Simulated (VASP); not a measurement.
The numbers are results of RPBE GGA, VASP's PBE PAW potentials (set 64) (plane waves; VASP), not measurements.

VASP ran on this input.

### INCAR
```
SYSTEM = TiAl
PREC = Accurate; ENCUT = 300; LREAL = .False.
LASPH = .True.
EDIFF = 1E-6; NELM = 100; ALGO = Normal
LMAXMIX = 4
ISMEAR = -1; SIGMA = 0.136
GGA = RP
ISIF = 2
LWAVE = .False.; LCHARG = .False.
```

POSCAR:
```
TiAl
1
    2.7413240000     0.0000000000     0.0000000000
    0.0000000000     2.7413240000     0.0000000000
    0.0000000000     0.0000000000     3.9659790000
Ti Al
1 1
Direct
  0.5000000000   0.5000000000   0.5000000000
  0.0000000000   0.0000000000   0.0000000000
```

### KPOINTS
```
Regular mesh
0
Gamma
8 8 6
0.5 0.5 0.5
```

POTCAR, in this order: Ti_sv Al (PBE.64 set). Program: vasp_std.

Question: What will the output report for the number of irreducible k-points (NKPTS), largest plane-wave count, number of space-group operations, FFT grid (NGX, NGY, NGZ)?

Answer: 
| Quantity | Result |
|---|---|
| number of irreducible k-points (NKPTS) | 30 |
| largest plane-wave count | 365 |
| number of space-group operations | 16 |
| FFT grid (NGX, NGY, NGZ) | 16 × 16 × 24 |

The structure comes from a computed database's TiAl entry; how it stands against other phases isn't given here. The cell was scaled from that entry and is compressed (the run gives a pressure of about 14 GPa), so its lattice constants are not equilibrium ones. The run is one of a series of settings (GGA = RP against the base run), some of them coarse on purpose. The electron count is odd and the run is not spin-polarised, which forces a metal.
